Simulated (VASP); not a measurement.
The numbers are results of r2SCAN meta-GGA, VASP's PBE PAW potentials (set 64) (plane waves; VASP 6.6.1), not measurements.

A VASP calculation is set up with these files.

### INCAR
```
SYSTEM  =  MnSb
PREC  =  Accurate; ENCUT  =  400; LREAL  =  .False.
LASPH  =  .True.
EDIFF  =  1E-7; NELM  =  100; ALGO  =  Normal
LMAXMIX  =  4; LMIXTAU  =  .True.
ISMEAR  =  -5
METAGGA  =  R2SCAN
MAGMOM  =  4.1 4.1 -0.2 -0.2
ISPIN  =  2
ISIF  =  2
LWAVE  =  .False.; LCHARG  =  .False.; LORBIT  =  11
NEDOS  =  601
LEFG  =  .True.
```

**KPOINTS**
```
Automatic mesh
0
Gamma
9 9 6
0 0 0
```

### POSCAR
```
MnSb
1
    4.7196822618    -0.0000000000     0.0000000000
   -2.3598411309     4.0873645567    -0.0000000000
    0.0000000000     0.0000000000     5.5870420448
Mn Sb
2 2
Direct
  0.3333330000   0.6666670000   0.9375279736
  0.6666670000   0.3333330000   0.4375279736
  0.3333330000   0.6666670000   0.4374720264
  0.6666670000   0.3333330000   0.9374720264
```

File KPOINTS_OPT:
```
k-points along high-symmetry lines
6
Line-mode
Reciprocal
  0.000000   0.000000   0.000000 ! GAMMA
  0.500000  -0.000000   0.000000 ! M

  0.500000  -0.000000   0.000000 ! M
  0.333333   0.333333   0.000000 ! K

  0.333333   0.333333   0.000000 ! K
  0.000000   0.000000   0.000000 ! GAMMA

  0.000000   0.000000   0.000000 ! GAMMA
  0.000000   0.000000   0.500000 ! A

  0.000000   0.000000   0.500000 ! A
  0.500000  -0.000000   0.500000 ! L

  0.500000  -0.000000   0.500000 ! L
  0.333333   0.333333   0.500000 ! H

  0.333333   0.333333   0.500000 ! H
  0.000000   0.000000   0.500000 ! A

  0.500000  -0.000000   0.500000 ! L
  0.500000  -0.000000   0.000000 ! M

  0.333333   0.333333   0.500000 ! H
  0.333333   0.333333   0.000000 ! K
```

POTCAR, in this order: Mn_pv Sb (PBE.64 set). Program: vasp_std.

Unless said otherwise, spin-orbit coupling is left out, though it shifts the bands of the heavy elements here.

What does the run give for the energy per atom (σ→0), cell moment, band gap (over mesh and band path)?

The energy per atom (σ→0) is -20.321 eV/atom, the cell moment is 8.02 μB and the band gap (over mesh and band path) comes out as none (metal, semimetal or under 0.01 eV).

File OSZICAR:
```
...
DAV:  20    -0.812835360019E+02    0.49601E-06   -0.13032E-08  2578   0.820E-04    0.462E-04
DAV:  21    -0.812835368519E+02   -0.84998E-06   -0.94742E-09  2540   0.857E-04    0.319E-04
DAV:  22    -0.812835370610E+02   -0.20910E-06   -0.30313E-09  2544   0.407E-04    0.160E-04
DAV:  23    -0.812835368449E+02    0.21610E-06   -0.62098E-10  2534   0.173E-04    0.578E-05
DAV:  24    -0.812835368606E+02   -0.15742E-07   -0.20005E-10  2532   0.827E-05
   1 F= -.81283537E+02 E0= -.81283537E+02  d E =0.000000E+00  mag=     8.0165
       N       E                     dE             ncg
       N       E                     dE             ncg
```

The structure was generated: MnSb was put into the wurtzite type (P6_3mc), which need not be its known phase. It was relaxed first, which changed the volume by -19 %. The relaxed cell has space group P6_3/mmc.
